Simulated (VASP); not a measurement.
TiSe$_{2}$ (1T layered): the formation energy from VASP (plane waves, PAW) at several levels of theory. The references are the elements' solids at the same level; no temperature or zero-point terms are added. Without a dispersion term in the relaxation, distances and binding between the weakly bound layers, chains or molecules are unreliable, and so is what depends on them.

| level | formation energy (eV/atom) |
|---|---|
| PBEsol | -1.140 |
| r2SCAN | -1.309 |

The cell of the PBEsol run:

```
CELL_PARAMETERS angstrom
      1.73650    -3.00770     0.00000
      1.73650     3.00770     0.00000
      0.00000     0.00000     5.91372
ATOMIC_POSITIONS crystal
  Ti 0.00000 0.00000 0.00000
  Se 0.33333 0.66667 0.26178
  Se 0.66667 0.33333 0.73822
```

Only levels that ran to the end are used. Left out are those held back, those with too coarse a band path, GW runs whose mesh misses a band edge, hybrids' fits of cells that aren't cubic and levels without matching references; a question may draw on a part of the rest.
